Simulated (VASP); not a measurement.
From VASP inputs to the unnamed code: Cu2Te (strained antifluorite)

INCAR

```
ISIF = 2
NBANDS = 21
LWAVE = .FALSE.
LELF = .TRUE.
IBRION = -1
SIGMA = 0.02
NELM = 120
GGA = PE
PREC = Accurate
ENCUT = 520
NSW = 0
LCHARG = .TRUE.
LASPH = .TRUE.
EDIFF = 1E-7
ISMEAR = -1
LREAL = .FALSE.
```

KPOINTS

```
KPOINTS created by Atomic Simulation Environment
0
Gamma
8 8 8
0 0 0
```

KPOINTS_OPT

```
special points
6
Reciprocal
0.0000000000 0.0000000000 0.0000000000 1
0.5000000000 0.0000000000 0.5000000000 1
0.6250000000 0.2500000000 0.6250000000 1
0.3750000000 0.3750000000 0.7500000000 1
0.5000000000 0.5000000000 0.5000000000 1
0.5000000000 0.2500000000 0.7500000000 1
```

POSCAR

```
Te Cu
 1.0000000000000000
     0.0000000000000000    3.0595730743999998    3.0595730743999998
     2.9381080232999999    0.0000000000000000    3.0595730743999998
     2.9381080232999999    3.0595730743999998    0.0000000000000000
 Te  Cu
   1   2
Cartesian
  0.0000000000000000  0.0000000000000000  0.0000000000000000
  1.4690540116499999  1.5297865371999999  1.5297865371999999
  4.4071620349499998  4.5893596115999999  4.5893596115999999
```

VASP ran with the recommended PBE PAW datasets (28 valence electrons in the cell).

Problem. Write an unnamed-code input for this cell and level of theory.

Solution. 

```yaml
crystal:
  lattice:
    - [0.0, 3.0595730744, 3.0595730744]
    - [2.9381080233, 0.0, 3.0595730744]
    - [2.9381080233, 3.0595730744, 0.0]
  atoms:
    - { symbol: Te, position: [0.0, 0.0, 0.0] }
    - { symbol: Cu, position: [0.25, 0.25, 0.25] }
    - { symbol: Cu, position: [0.75, 0.75, 0.75] }
kpoints:
  mp_grid: { grid: [8, 8, 8] }
  band_path:
    path:
      - [0.0, 0.0, 0.0]
      - [0.5, 0.0, 0.5]
      - [0.625, 0.25, 0.625]
      - [0.375, 0.375, 0.75]
      - [0.5, 0.5, 0.5]
      - [0.5, 0.25, 0.75]
    npoints: 1
hamiltonian:
  xc: pbe
scf:
  occupations: { method: fermi_dirac, width: 0.02 }
  n_extra_bands: 4
output:
  forces: true
  stress: true
  eigenvalues: true
```

Other inputs would serve too.

|  | VASP | unnamed code |
| --- | --- | --- |
| gap between bands v and c | -0.11 eV (bands overlap: a metal) | -0.11 eV (bands overlap: a metal) |
| least direct gap | 0.17 eV | 0.19 eV |
| pressure | 5.6 GPa | 5.5 GPa |

The two codes use different PAW datasets and cutoffs. VASP's cell holds 28 valence electrons and the unnamed code's 54. The unnamed code's stress includes a Pulay correction; VASP's doesn't.

The PBE single point behind this (3 atoms in its input) took 1.7 min on one MPI rank of Intel Xeon Platinum 8488C. The command was `mpirun -np 1 vasp_std`. The host was shared, so the time is rough.
